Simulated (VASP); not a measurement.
Method: PBEsol GGA, VASP's PBE PAW potentials (set 64) (plane waves; VASP 6.6.1).

A VASP calculation is set up with these files.

**KPOINTS**
```
Automatic mesh
0
Gamma
  8 8 8
```

File POSCAR:
```
EuO
1
   -0.0000000000     2.4488789181     2.4488789181
    2.4488789181    -0.0000000000     2.4488789181
    2.4488789181     2.4488789181    -0.0000000000
Eu O
1 1
Direct
  0.0000000000   0.0000000000   0.0000000000
  0.5000000000   0.5000000000   0.5000000000
```

**INCAR**
```
ALGO  =  Normal
EDIFF  =  1E-6
EDIFFG  =  -0.01
ENCUT  =  520
GGA  =  PS
IBRION  =  2
ISIF  =  3
ISMEAR  =  0
LASPH  =  .TRUE.
LCHARG  =  .FALSE.
LMAXMIX  =  6
LREAL  =  .FALSE.
LWAVE  =  .FALSE.
NELM  =  100
NSW  =  60
PREC  =  Accurate
SIGMA  =  0.05
SYSTEM  =  EuO
```

POTCAR, in this order: Eu_2 O (PBE.64 set). Program: vasp_std.

The run wrote:

File OSZICAR:
```
       N       E                     dE             d eps       ncg     rms          rms(c)
DAV:   1     0.992309440149E+02    0.99231E+02   -0.64338E+03   670   0.123E+03
DAV:   2    -0.736957864226E+01   -0.10660E+03   -0.10116E+03   954   0.343E+02
DAV:   3    -0.156085688829E+02   -0.82390E+01   -0.80536E+01  1007   0.964E+01
DAV:   4    -0.157539057339E+02   -0.14534E+00   -0.14468E+00   981   0.108E+01
DAV:   5    -0.157564283732E+02   -0.25226E-02   -0.25223E-02   956   0.948E-01    0.185E+01
DAV:   6    -0.141347770768E+02    0.16217E+01   -0.11141E+01  1009   0.288E+01    0.182E+01
DAV:   7    -0.140538168557E+02    0.80960E-01   -0.48061E-01   987   0.661E+00    0.109E+01
DAV:   8    -0.140541438327E+02   -0.32698E-03   -0.84038E-02   936   0.371E+00    0.492E-01
DAV:   9    -0.140535739968E+02    0.56984E-03   -0.29722E-03   945   0.522E-01    0.158E-01
DAV:  10    -0.140536478297E+02   -0.73833E-04   -0.51266E-04   983   0.283E-01    0.650E-02
DAV:  11    -0.140536479013E+02   -0.71583E-07   -0.19732E-05  1018   0.602E-02    0.156E-02
DAV:  12    -0.140536485287E+02   -0.62741E-06   -0.53881E-06   723   0.241E-02
   1 F= -.14053649E+02 E0= -.14053649E+02  d E =-.140536E+02
```

OUTCAR:
```
------------------------ aborting loop because EDIFF is reached ----------------------------------------
  FORCE on cell =-STRESS in cart. coord.  units (eV):
  Direction    XX          YY          ZZ          XY          YZ          ZX
  --------------------------------------------------------------------------------------
  Total       -0.0023052     -0.0023052     -0.0023052      0.0000000      0.0000000     -0.0000000
  in kB       -0.1257442     -0.1257442     -0.1257442      0.0000000      0.0000000     -0.0000000
  external PRESSURE =      -0.1257442 kB  Pullay stress =       0.0000000 kB
  volume of cell :       29.37
      direct lattice vectors                 reciprocal lattice vectors
     0.000000000  2.448878918  2.448878918    -0.204175060  0.204175060  0.204175060
     2.448878918  0.000000000  2.448878918     0.204175060 -0.204175060  0.204175060
     2.448878918  2.448878918  0.000000000     0.204175060  0.204175060 -0.204175060
  FREE ENERGIE OF THE ION-ELECTRON SYSTEM (eV)
  ---------------------------------------------------
  free  energy   TOTEN  =       -14.0536485287 eV

  energy  without entropy=      -14.0536485287  energy(sigma->0) =      -14.05364853

 reached required accuracy - stopping structural energy minimisation
```
(Selected blocks of OUTCAR.)

The 4f electrons are frozen in the core of the lanthanide potential, so 4f levels, which can set the real gap, and their magnetism are missing.

The compound is EuO in the rock salt structure. It was relaxed first, which changed the volume by -13 %. The start is the result of an earlier pass.
